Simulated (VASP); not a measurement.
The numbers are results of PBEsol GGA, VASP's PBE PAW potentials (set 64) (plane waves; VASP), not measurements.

The input files of a VASP run:

**KPOINTS**
```
Automatic mesh
0
Gamma
8 8 8
0 0 0
```

File POSCAR:
```
NaYS2
1
    1.9687605026     1.1366646285     6.5669042988
   -1.9687605026     1.1366646285     6.5669042988
   -0.0000000000    -2.2733292570     6.5669042988
Na Y S
1 1 2
Direct
  0.0000000000   0.0000000000   0.0000000000
  0.5000000000   0.5000000000   0.5000000000
  0.2426430068   0.2426430068   0.2426430068
  0.7573569932   0.7573569932   0.7573569932
```

### INCAR
```
ALGO = Normal
CSHIFT = 0.1
EDIFF = 1E-7
ENCUT = 400
GGA = PS
ISMEAR = 0
LASPH = T
LCHARG = F
LMAXMIX = 4
LOPTICS = T
LREAL = F
LWAVE = F
NBANDS = 57
NEDOS = 1001
NELM = 100
PREC = Accurate
SIGMA = 0.01
SYSTEM = NaYS2
```

POTCAR, in this order: Na_pv Y_sv S (PBE.64 set). Program: vasp_std.

Output of the run:

File OSZICAR:
```
       N       E                     dE             d eps       ncg     rms          rms(c)
DAV:   1     0.198365957885E+03    0.19837E+03   -0.91999E+03  7538   0.428E+02
DAV:   2    -0.672538391251E+01   -0.20509E+03   -0.18722E+03  7930   0.153E+02
DAV:   3    -0.252092496666E+02   -0.18484E+02   -0.17814E+02  9477   0.430E+01
DAV:   4    -0.261055594831E+02   -0.89631E+00   -0.88627E+00 10076   0.730E+00
DAV:   5    -0.261231282912E+02   -0.17569E-01   -0.17564E-01  8764   0.978E-01    0.306E+01
DAV:   6    -0.246346550226E+02    0.14885E+01   -0.55579E-01  9570   0.322E+00    0.233E+01
DAV:   7    -0.246035301377E+02    0.31125E-01   -0.49659E-01 10540   0.246E+00    0.604E+00
DAV:   8    -0.245341267197E+02    0.69403E-01   -0.14142E-01  8256   0.136E+00    0.751E-01
DAV:   9    -0.245302737170E+02    0.38530E-02   -0.20653E-02  8532   0.407E-01    0.255E-01
DAV:  10    -0.245301764114E+02    0.97306E-04   -0.10149E-03  9391   0.976E-02    0.104E-01
DAV:  11    -0.245301832432E+02   -0.68318E-05   -0.15531E-04  9660   0.375E-02    0.516E-02
DAV:  12    -0.245301861790E+02   -0.29358E-05   -0.64626E-06  9034   0.747E-03    0.168E-02
DAV:  13    -0.245301867790E+02   -0.60000E-06   -0.27390E-06  8756   0.508E-03    0.449E-03
DAV:  14    -0.245301867977E+02   -0.18708E-07   -0.26605E-07  8883   0.154E-03
   1 F= -.24530187E+02 E0= -.24530187E+02  d E =-.611374E-21
 imaginary and real dielectric function
```

### OUTCAR
```
------------------------ aborting loop because EDIFF is reached ----------------------------------------
  FORCE on cell =-STRESS in cart. coord.  units (eV):
  Direction    XX          YY          ZZ          XY          YZ          ZX
  --------------------------------------------------------------------------------------
  Total       -0.0376771     -0.0376771      0.0690818     -0.0000000      0.0000000      0.0000000
  in kB       -0.6846216     -0.6846219      1.2552694     -0.0000000      0.0000000      0.0000000
  external PRESSURE =      -0.0379913 kB  Pullay stress =       0.0000000 kB
  volume of cell :       88.17
      direct lattice vectors                 reciprocal lattice vectors
     1.968760503  1.136664628  6.566904299     0.253966899  0.146627829  0.050759584
    -1.968760503  1.136664628  6.566904299    -0.253966899  0.146627829  0.050759584
     0.000000000 -2.273329257  6.566904299     0.000000000 -0.293255658  0.050759584
  FREE ENERGIE OF THE ION-ELECTRON SYSTEM (eV)
  ---------------------------------------------------
  free  energy   TOTEN  =       -24.5301867977 eV

  energy  without entropy=      -24.5301867977  energy(sigma->0) =      -24.53018680

 plasma frequency squared (from intraband transitions) (eV^2)
  --------------------------------------------------------------------------------------
       0.000       0.000      -0.000
       0.000       0.000      -0.000
      -0.000      -0.000       0.000

 plasma frequency squared (from interband transitions, int dw w eps(2)(w)) (eV^2)
  --------------------------------------------------------------------------------------
     347.755       0.000      -0.000       0.000      -0.000      -0.000
      -0.000       0.000     347.755       0.000      -0.000      -0.000
      -0.000       0.000      -0.000       0.000     348.074       0.000
```
(Selected blocks of OUTCAR.)

The dielectric response may not be converged in the k-mesh; for small gaps it tends to come out too large.

The structure comes from a computed database's NaYS2 entry (R-3m); how it stands against other phases isn't given here. It was relaxed first.
